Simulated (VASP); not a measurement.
```
CELL_PARAMETERS angstrom
      0.00000     2.35000     2.35000
      2.35000     0.00000     2.35000
      2.35000     2.35000     0.00000
ATOMIC_POSITIONS crystal
  Zr 0.98511 0.01489 0.03617
  C  0.50000 0.50000 0.50000
```

These are PBE GGA, VASP's PBE PAW potentials (set 64) (plane waves; VASP) values and carry that method's errors. Run with 520 eV cut-off, 10×10×10 Γ-centred mesh, first-order Methfessel-Paxton smearing of 0.10 eV, potentials Zr_sv C.

Question: The ions are relaxed. Which structure does the run end with?

Answer: 
```
CELL_PARAMETERS angstrom
      0.00000     2.35000     2.35000
      2.35000     0.00000     2.35000
      2.35000     2.35000     0.00000
ATOMIC_POSITIONS crystal
  Zr 0.99262 0.00738 0.01805
  C  0.49249 0.50751 0.51812
```
Space group Fm-3m (225), at a tolerance of 0.03 Å.

Question: How much energy does the relaxation gain?

Answer: The energy (σ→0) changes by -28.2 meV/atom, in 6 ionic steps.

The compound is ZrC in the rock salt structure. In the starting cell atoms are displaced from their ideal sites. This run relaxes the ions in a fixed cell. Symmetry was kept, so distortions that lower it aren't found.
